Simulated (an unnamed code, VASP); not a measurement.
# Cross-check of TaPbSeSCl2 (1T-PbCl2 under 2H-TaSSe, AC) between VASP and the unnamed code

One calculation is typed for both programs; each brings its own data sets. How far apart do they land? Of the first pair: The structure shown is the start of the unnamed-code relaxation below; VASP solves that cell, so the two are compared at the walk's first step.

Method: plane waves, with VASP 6.6.1 beside it; PBE with D3(BJ), in the unnamed code.

In doubt: warnings of the run leave room for a lower electronic state, so energies may not be the lowest and differences between runs may mislead.

### 1. Starting point

The cell holds 6 atoms: 2 Cl, 1 Pb, 1 Se, 1 Ta and 1 S. Cell: a = 3.390 Å, b = 3.390 Å, c = 43.038 Å, α = 90.0°, β = 90.0°, γ = 120.0°. Vacuum lies along c. The height across the vacuum is the one that the program set for its solve, not the one typed.

### 2. The unnamed code: relaxation, PBE with D3(BJ)

The unnamed code runs on its default PAW (the set named soft_2) files.

The two programs are compared at the cell with which this relaxation starts, whose forces are those of its first step.

input.yaml reads:

```yaml
crystal:
  lattice:
    - [3.389821, 0.0, 0.0]
    - [-1.6949105, 2.9356711003, 0.0]
    - [0.0, 0.0, 25.6188497018]
  atoms:
    - { symbol: Cl, position: [0.6666666667, 0.3333333333, 0.3122700704] }
    - { symbol: Pb, position: [0.0, 0.0, 0.3687579948] }
    - { symbol: Cl, position: [0.3333333333, 0.6666666667, 0.4252459191] }
    - { symbol: Se, position: [0.0, 0.0, 0.5462505714] }
    - { symbol: Ta, position: [0.6666666667, 0.3333333333, 0.621311434], spin: 1.0 }
    - { symbol: S, position: [0.0, 0.0, 0.6877299296] }
  periodic: [true, true, false]
magnetization:
  spin_polarized: true
kpoints:
  mp_grid: { grid: [9, 9, 1] }
hamiltonian:
  xc: pbe
  dispersion: d3bj
scf:
  occupations: { method: fermi_dirac, width: 0.05 }
relax:
  f_tol: 0.01
  max_steps: 90
  cell: {}
```

Run with:

```sh
dft run input.yaml --threads 4 --pin off --max-ram 8192MiB --backend cpu --events-out ev --progress --plain --runs-dir out
```

Numbers of over 12 decimals in the logs are rounded to 6 here.

Log:

```text
Warning: crystal.periodic: the lattice vector that does not repeat stood 0.000° off the slab's normal, 25.619 Å along it as the deck builds it. The run solves the slab on a vector along the normal, 43.038 Å long, with every atom where it was (on the deck's vector they left 16.00 Å outside them, and the widest stretch free of ions among them is 3.10 Å). A fractional position that the run reports is one of the run's ce [...]
crystal.periodic: the lattice vector that does not repeat stood 0.000° off the slab's normal, 25.619 Å along it as the deck builds it. The run solves the slab on a vector along the normal, 43.038 Å long, with every atom where it was (on the deck's vector they left 16.00 Å outside them, and the widest stretch free of ions among them is 3.10 Å). A fractional position that the run reports is one of the run's cell, which [...]
Engine: dft, x86_64-unknown-linux-gnu
Pseudopotentials: kind: paw
Pseudopotential: Cl, paw, valence charge 7, recommended cutoff 420 eV (normal), Cl.paw
Pseudopotential: Pb, paw, valence charge 14, recommended cutoff 420 eV (normal), Pb.paw
Pseudopotential: Se, paw, valence charge 16, recommended cutoff 420 eV (normal), Se.paw
Pseudopotential: Ta, paw, valence charge 13, recommended cutoff 420 eV (normal), Ta.paw
Pseudopotential: S, paw, valence charge 6, recommended cutoff 420 eV (normal), S.paw
Functional definition: PBE
  parameter kappa = 0.804
  parameter beta = 0.066725
  exchange = pbe_x(kappa = kappa, mu = beta*pi^2/3)
  correlation = pbe_c(beta = beta)
Crystal: 6 atoms, lattice volume = 428.285 Å³
Basis set: ecut = 420 eV, 8375 PW (Γ), exchange–correlation on 48×48×576 points (8 copies of the dense FFT grid, shifted against one another)
Bands: 39, of which v1, the nominal top of the filled ones, is band 32 counted from 1 (31 counted from 0)
Symmetry: 6 space group operations
Space group: P3m1 (ITA 156), of the structure as read, at distance tolerance 7.5e-5 Å
Magnetic group: BNS 156.49 (UNI 1279), of the structure as read, at distance tolerance 7.5e-5 Å
k-points: 12 of 81 (time reversal used)
Non-local potential: Cl, projectors of the file, l = 0: 2, l = 1: 2, l = 2: 2
Non-local potential: Pb, projectors of the file, l = 0: 2, l = 1: 2, l = 2: 2, l = 3: 2
Non-local potential: Se, projectors of the file, l = 0: 2, l = 1: 2, l = 2: 3, l = 3: 1
Non-local potential: Ta, projectors of the file, l = 0: 3, l = 1: 2, l = 2: 2, l = 3: 1
Non-local potential: S, projectors of the file, l = 0: 2, l = 1: 2, l = 2: 2
PAW form: soft (Blöchl's): semilocal exchange-correlation on the pseudo side does not see the compensation charge
[...]
SCF iter  11: F=—  HF=-30375.496435 eV  |F-HF|=—  |Δ(HF+E_count)|=  1.93e-10  Δρ=7.79e-8 (↑7.79e-8 ↓7.67e-8)  dr2=8.72e-13  dr2_m=2.58e-11  M=0.001 μB ∫|m|=0.001 μB  β_m=0.94  ethr=1.00e-12  ⟨swp⟩=8.2  Hψ=5117  notcnv=0
SCF iter  12: F=—  HF=-30375.496435 eV  |F-HF|=—  |Δ(HF+E_count)|=  4.00e-11  Δρ=7.96e-8 (↑7.73e-8 ↓7.96e-8)  dr2=8.08e-13  dr2_m=2.66e-11  M=0.001 μB ∫|m|=0.001 μB  β_m=0.97  ethr=1.00e-12  ⟨swp⟩=7.6  Hψ=4762  notcnv=0
SCF iter  13: F=—  HF=-30375.496435 eV  |F-HF|=—  |Δ(HF+E_count)|=  2.18e-11  Δρ=7.87e-8 (↑7.76e-8 ↓7.87e-8)  dr2=2.23e-12  dr2_m=2.64e-11  M=0.001 μB ∫|m|=0.001 μB  β_m=0.99  ethr=1.00e-12  ⟨swp⟩=6.2  Hψ=3983  notcnv=0
SCF iter  14: F=—  HF=-30375.496435 eV  |F-HF|=—  |Δ(HF+E_count)|=  1.82e-10  Δρ=8.22e-8 (↑8.01e-8 ↓8.22e-8)  dr2=8.83e-13  dr2_m=2.85e-11  M=0.001 μB ∫|m|=0.001 μB  β_m=0.99  ethr=1.00e-12  ⟨swp⟩=8.2  Hψ=5107  notcnv=0
SCF iter  15: F=—  HF=-30375.496435 eV  |F-HF|=—  |Δ(HF+E_count)|=   1.45e-9  Δρ=5.65e-8 (↑4.69e-8 ↓5.65e-8)  dr2=1.74e-11  dr2_m=1.12e-11  M=0.001 μB ∫|m|=0.001 μB  β_m=1.00  ethr=1.00e-12  ⟨swp⟩=10.9  Hψ=6486  notcnv=0
SCF iter  16: F=—  HF=-30375.496435 eV  |F-HF|=—  |Δ(HF+E_count)|=  8.19e-10  Δρ=2.59e-8 (↑2.59e-8 ↓2.59e-8)  dr2=3.69e-11  dr2_m=2.20e-12  M=0.000 μB ∫|m|=0.000 μB  β_m=1.00  ethr=1.00e-12  ⟨swp⟩=3.0  Hψ=1994  notcnv=0
SCF iter  17: F=-30375.496435 eV  HF=-30375.496435 eV  |F-HF|=2.18e-11  |Δ(HF+E_count)|=  3.27e-10  Δρ=9.97e-9 (↑9.97e-9 ↓8.50e-9)  dr2=2.61e-12  dr2_m=1.97e-13  M=0.000 μB ∫|m|=0.000 μB  ethr=1.00e-12  ⟨swp⟩=9.2  Hψ=7291  notcnv=0
the starting moments were not kept: the SCF closed with an absolute magnetisation of 7.3e-5 μB, where they sum to 1 μB in size (1 site). That is at most 0.1 of that sum.
SCF 7 converged in 17 iterations: F = -30375.496435 eV  dr2 = 2.61e-12
relax step   7: F+E_penalty+E_count = -30375.49643510 eV  Δ(F+E_penalty+E_count) = -8.171e-5 eV  max|allowed force component| = 2.383e-3 eV/Å  Δτ_max = 0.0036 Å  P = +0.007 N/m  Ω = 472.027 Å³  energy of the carried Pulay correction = -1.622e-3 eV  fix = [c, alpha, beta]  reactions: c +0.000 N/m  (17 SCF iters, accepted)
Initial wavefunctions: pseudopotential atomic-orbital guess (no wavefunctions were taken with the density)
iter 1 solved again at ethr=1.81e-7 eV; its pass at ethr=3.10e-3 eV (dr2=1.14e-4 eV) is discarded
[...]
SCF iter   3: F=—  HF=-30375.497840 eV  |F-HF|=—  |Δ(HF+E_count)|=   1.04e-3  Δρ=3.21e-5 (↑3.21e-5 ↓3.21e-5)  dr2=3.25e-5  dr2_m=5.37e-13  M=0.000 μB ∫|m|=0.000 μB  β_m=0.40  ethr=1.90e-8  ⟨swp⟩=2.5  Hψ=1237  notcnv=0  recentre
SCF iter   4: F=—  HF=-30375.498332 eV  |F-HF|=—  |Δ(HF+E_count)|=   4.93e-4  Δρ=7.28e-6 (↑7.28e-6 ↓7.28e-6)  dr2=2.02e-7  dr2_m=4.40e-13  M=0.000 μB ∫|m|=0.000 μB  β_m=0.47  ethr=1.90e-8  ⟨swp⟩=2.8  Hψ=1327  notcnv=0
SCF iter   5: F=—  HF=-30375.498373 eV  |F-HF|=—  |Δ(HF+E_count)|=   4.02e-5  Δρ=3.29e-6 (↑3.29e-6 ↓3.28e-6)  dr2=2.17e-7  dr2_m=5.35e-13  M=0.000 μB ∫|m|=0.000 μB  β_m=0.47  ethr=3.20e-10  ⟨swp⟩=3.4  Hψ=1946  notcnv=0
SCF iter   6: F=—  HF=-30375.498387 eV  |F-HF|=—  |Δ(HF+E_count)|=   1.44e-5  Δρ=7.50e-7 (↑7.48e-7 ↓7.50e-7)  dr2=1.29e-8  dr2_m=5.55e-13  M=0.000 μB ∫|m|=0.000 μB  β_m=0.59  ethr=3.20e-10  ⟨swp⟩=2.2  Hψ=1177  notcnv=0
SCF iter   7: F=—  HF=-30375.498388 eV  |F-HF|=—  |Δ(HF+E_count)|=   8.09e-7  Δρ=2.31e-7 (↑2.31e-7 ↓2.31e-7)  dr2=1.11e-9  dr2_m=5.37e-13  M=0.000 μB ∫|m|=0.000 μB  β_m=0.66  ethr=2.05e-11  ⟨swp⟩=3.0  Hψ=2066  notcnv=0
SCF iter   8: F=—  HF=-30375.498435 eV  |F-HF|=—  |Δ(HF+E_count)|=   4.68e-5  Δρ=2.10e-7 (↑2.07e-7 ↓2.10e-7)  dr2=1.91e-9  dr2_m=5.72e-13  M=0.000 μB ∫|m|=0.000 μB  β_m=0.62  ethr=1.77e-12  ⟨swp⟩=5.3  Hψ=2869  notcnv=0
SCF iter   9: F=—  HF=-30375.498435 eV  |F-HF|=—  |Δ(HF+E_count)|=   4.58e-8  Δρ=1.25e-7 (↑1.24e-7 ↓1.25e-7)  dr2=4.67e-10  dr2_m=6.53e-13  M=0.000 μB ∫|m|=0.000 μB  β_m=0.81  ethr=1.77e-12  ⟨swp⟩=2.3  Hψ=1292  notcnv=0
SCF iter  10: F=—  HF=-30375.498435 eV  |F-HF|=—  |Δ(HF+E_count)|=   1.01e-8  Δρ=5.47e-8 (↑5.17e-8 ↓5.47e-8)  dr2=2.09e-10  dr2_m=6.59e-13  M=0.000 μB ∫|m|=0.000 μB  β_m=0.71  ethr=1.00e-12  ⟨swp⟩=3.0  Hψ=1966  notcnv=0
SCF iter  11: F=—  HF=-30375.498435 eV  |F-HF|=—  |Δ(HF+E_count)|=  8.37e-10  Δρ=2.27e-8 (↑2.27e-8 ↓2.27e-8)  dr2=1.64e-11  dr2_m=7.07e-13  M=0.000 μB ∫|m|=0.000 μB  β_m=0.67  ethr=1.00e-12  ⟨swp⟩=2.0  Hψ=1307  notcnv=0
SCF iter  12: F=-30375.498435 eV  HF=-30375.498435 eV  |F-HF|=1.18e-9  |Δ(HF+E_count)|=   3.25e-9  Δρ=1.06e-8 (↑1.06e-8 ↓9.26e-9)  dr2=9.98e-13  dr2_m=2.87e-13  M=0.000 μB ∫|m|=0.000 μB  ethr=1.00e-12  ⟨swp⟩=7.6  Hψ=5275  notcnv=0
the starting moments were not kept: the SCF closed with an absolute magnetisation of 8.8e-5 μB, where they sum to 1 μB in size (1 site). That is at most 0.1 of that sum.
SCF 8 converged in 12 iterations: F = -30375.498435 eV  dr2 = 9.98e-13
relax step   8: F+E_penalty+E_count = -30375.49843464 eV  Δ(F+E_penalty+E_count) = -2.000e-3 eV  max|allowed force component| = 2.325e-3 eV/Å  Δτ_max = 0.0000 Å  P = +0.021 N/m  Ω = 472.027 Å³  fix = [c, alpha, beta]  reactions: c +0.000 N/m  stress off target by 2.13e-2 N/m on what of the cell is left free  SCF on the basis re-selected at this cell (its energy is not comparable with the rows above)  (12 SCF iters)
basis re-selected at this cell: Δ(F+E_penalty+E_count) = -2.000e-3 eV, ΔP = +0.014 N/m vs the last step (what re-selecting the basis moved, of the pressure what is left beyond the Pulay correction that the steps carried, after the strain that the cell walked since its last selection, with what the two solves' SCF thresholds leave and, on support functions, any second-order correction that the steps lacked; it is no m [...]
SCF converged after 12 iterations
Magnetization: 0.0001 μB (31.5000 up, 31.5000 down)
Absolute magnetization: 0.0001 μB (∫|ρ↑−ρ↓|, with the PAW one-centre terms)
Spin contamination: 0.0000 ħ² per cell (⟨S²⟩ above its minimum at these occupations)
Per-site moments (μB) at R_I (Å): [(1.3735730981336316e-8, 1.172152), (5.096240770087389e-9, 1.172152), (-2.860313874827911e-8, 1.172334), (-9.662058500746027e-8, 1.093876), (3.931450726456539e-5, 1.038206), (4.377419433671337e-6, 1.038206)]
Free energy (F): -30375.498435 eV
Harris-Foulkes:  -30375.498435 eV  (|F-HF|=1.18e-9)
Internal energy: -30375.474527 eV  (E = F + TS)
E sigma→0 (E₀):  -30375.486481 eV
Entropy (-TS):   -0.023907 eV (-3.985 meV/atom)
Fermi energy:    -5.791521 eV
--- Per-component energies (eV) ---
  E_band       = -1562.045443
  E_kinetic    = 1199.388371
  E_local      = -232281.219264  (includes V_loc(G=0)·N_el)
  E_nonlocal   = -146.303216
  E_hartree    = 115327.097214
  E_xc         = -855.478651
  E_vxc        = -766.709925  (∫ρ·V_xc dr)
  E_paw        = -22628.606324  (= ΣΔE_a)
  E_vpaw       = -221.395695  (= ΣTr[D̂ρ^β])
  E_aug_tail   = -0.000190  (compensation charges beyond the density's cutoff)
  E_ewald      = 109011.329992
  E_disp       = -1.682461  (pairwise vdW)
  E_smearing   = -0.023907  (= −TS)
  E_closure    = -0.000000  (closes the sum)
  Σ components = -30375.498435   (vs F -30375.498435, Δ=0.00e0)
--- Forces (eV/Å), atoms counted from 1 ---
  atom   1  Cl    -0.00000000     0.00000000     0.00011519
  atom   2  Pb     0.00000000     0.00000000    -0.00030349
  atom   3  Cl    -0.00000000    -0.00000000     0.00002653
  atom   4  Se     0.00000000    -0.00000000    -0.00091345
  atom   5  Ta     0.00000000    -0.00000000     0.00232554
  atom   6  S      0.00000000    -0.00000000    -0.00124955
  max |Σ_I F_I| component: 7.70e-7 eV/Å
--- 2D stress c σ (N/m, compression-positive) ---
        0.021254       0.000000      -0.000000
       -0.000000       0.021254       0.000000
       -0.000000       0.000000       0.000000
  P = ½ c Tr σ = 0.0213 N/m
--- Relaxed structure (7 steps of the walk, 7 accepted, 1 SCFs on fresh bases) ---
  F+E_penalty+E_count = -30375.49843464 eV   max|allowed force component| = 2.325e-3 eV/Å   (the final SCF, on the basis selected at the relaxed cell)
  cell:  # Å, volume = 472.0269 Å³
    - [3.558718, 0, 0]
    - [-1.779359, 3.081940, 0]
    - [0, 0, 43.037699]
  atoms:
    - { symbol: Cl, position: [0.666667, 0.333333, 0.171956] }
    - { symbol: Pb, position: [-1.8503717079239883e-17, -1.2335811384544105e-17, 0.217565] }
    - { symbol: Cl, position: [0.333333, 0.666667, 0.263190] }
    - { symbol: Se, position: [-1.8503717079240052e-17, -1.2335811384544446e-17, 0.332841] }
    - { symbol: Ta, position: [0.666667, 0.333333, 0.371795] }
    - { symbol: S, position: [-1.850371707924005e-17, -1.2335811384544441e-17, 0.405571] }
```

The job ended after 2.1 min (4 threads of Intel Xeon Platinum 8375C at 2.90GHz (Ice Lake), shared host; peak memory 1.2 GiB).

[end of part 1 of 2]

[Lines on the potential files, build, host, timing and source positions are cut from VASP's logs without a mark.]

[Logs are printed without paths, hosts, clocks, repeated set-up lines and the standing remarks that a program may print on its own settings, such as how far it seeks lower states.]

[Hosts, paths, dates, database ids (printed as entryN), source tags and the programs' standing remarks are cut or masked in the printed files.]

[VASP runs that did not converge can be left out without a line of their own.]
